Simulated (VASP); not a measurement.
Given:

```
TlBr
1.0
    3.96253     0.00000     0.00000
    0.00000     3.96253     0.00000
    0.00000     0.00000     3.96253
Tl Br
1 1
Direct
  0.00000   0.00000   0.00000
  0.50000   0.50000   0.50000
```

These are optB86b-vdW, VASP's PBE PAW potentials (set 64) (plane waves; VASP 6.6.1) values and carry that method's errors. Run with 520 eV cut-off, 8×8×8 Γ-centred mesh, tetrahedra with Blöchl corrections, potentials Tl_d Br.

Unless said otherwise, spin-orbit coupling is left out, though it shifts the bands of the heavy elements here.

Problem. What does the run give for the energy per atom (σ→0), band gap (on the k-mesh) with the smallest direct gap where there is one?

Solution. 
```
Item                                         Result
-----------------------------------  --------------
band gap (on the k-mesh)                    1.82 eV
smallest direct gap (on the k-mesh)         1.82 eV
energy per atom (σ→0)                -0.441 eV/atom
```

The compound is TlBr in the CsCl type structure. It was relaxed first.
